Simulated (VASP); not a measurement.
Crystal: Ga2SnO.

```
Ga Sn O
1.0
     3.15174    0.00000    0.00000
    -1.57587    2.72949    0.00000
     0.00000    0.00000    8.47878
Ga Sn O
2 1 1
Direct
  0.66667 0.33333 0.67903
  0.66667 0.33333 0.32097
  0.00000 0.00000 0.50000
  0.66667 0.33333 0.00000
```

The cell was built by a generator and needn't be a form met in nature.

| Item | Value |
| --- | --- |
| Program | VASP 6.6.1 |
| Task | relaxation of cell and atoms |
| Functional | PBE |
| Potentials or basis | VASP PAW PBE potentials, release 64 (Ga_d, Sn_d, O) |
| Cutoff | 520 eV |
| k mesh | 6 × 6 × 2 |
| Occupations | gaussian, width 0.15 eV |
| Spin | no spin polarisation |

At the start: pressure 38.7 GPa; volume 18.23 Å³/atom.

Task: How do energy, volume and symmetry change on relaxing?

Result: Over 18 steps the energy falls by 2327.8 meV/atom and the volume is 23.03 Å³/atom (+26.3 %); space group P-6m2 (No. 187, to 0.05 Å).

Step by step:
| step | energy change (eV) | largest force (eV/Å) | pressure (GPa) | volume (Å³) |
| --- | --- | --- | --- | --- |
| 1 | 0.0000 | 8.5835 | 38.75 | 72.94 |
| 2 | -4.5352 | 1.4461 | -8.86 | 129.91 |
| 3 | -4.9168 | 2.1241 | -4.15 | 107.74 |
| 4 | -4.9260 | 2.0102 | -5.04 | 109.99 |
| 5 | -6.4089 | 2.9207 | -5.98 | 101.95 |
| 6 | -3.5589 | 20.7568 | 48.12 | 76.43 |
| 7 | -6.4864 | 3.2905 | -4.67 | 98.47 |
| 8 | -8.9717 | 2.4872 | -0.61 | 87.65 |
| 9 | -8.9012 | 2.0734 | 11.19 | 82.09 |
| 10 | -9.1709 | 1.3076 | 3.52 | 85.34 |
| 11 | -9.1793 | 0.6382 | 4.57 | 84.57 |
| 12 | -9.0046 | 3.2327 | 4.84 | 91.51 |
| 13 | -9.2362 | 0.4992 | 4.14 | 86.92 |
| 14 | -9.2110 | 0.6492 | -4.31 | 98.21 |
| 15 | -9.3109 | 0.1021 | -0.12 | 92.02 |
| 16 | -9.3110 | 0.1014 | 0.41 | 91.92 |
| 17 | -9.3108 | 0.0520 | -0.43 | 92.29 |
| 18 | -9.3110 | 0.0569 | 0.26 | 92.12 |

Final structure:
```yaml
crystal:
  lattice:
    - [3.85648, 0.00000, 0.00000]
    - [-1.92824, 3.33981, 0.00000]
    - [0.00000, 0.00000, 7.15184]
  atoms:
    - { symbol: Ga, position: [0.66667, 0.33333, 0.75053] }
    - { symbol: Ga, position: [0.66667, 0.33333, 0.24947] }
    - { symbol: Sn, position: [0.00000, 0.00000, 0.50000] }
    - { symbol: O, position: [0.66667, 0.33333, 0.00000] }
```

Caveat: the k mesh is coarse (spacing up to 0.38 Å⁻¹), so the values aren't converged; the volume moved by over 15 % at a fixed basis, so the end points are rough; the relaxation stopped at a loose force limit of 0.08 eV/Å, so its end isn't a converged minimum.

Run time: the PBE cell relaxation behind this (4 atoms in its input) needed 2 min of wall time on one MPI rank of Intel Xeon 6975P-C (Granite Rapids). Command: `mpirun -np 1 vasp_std > vasp.out`. The host was shared with other jobs, which can slow a run.
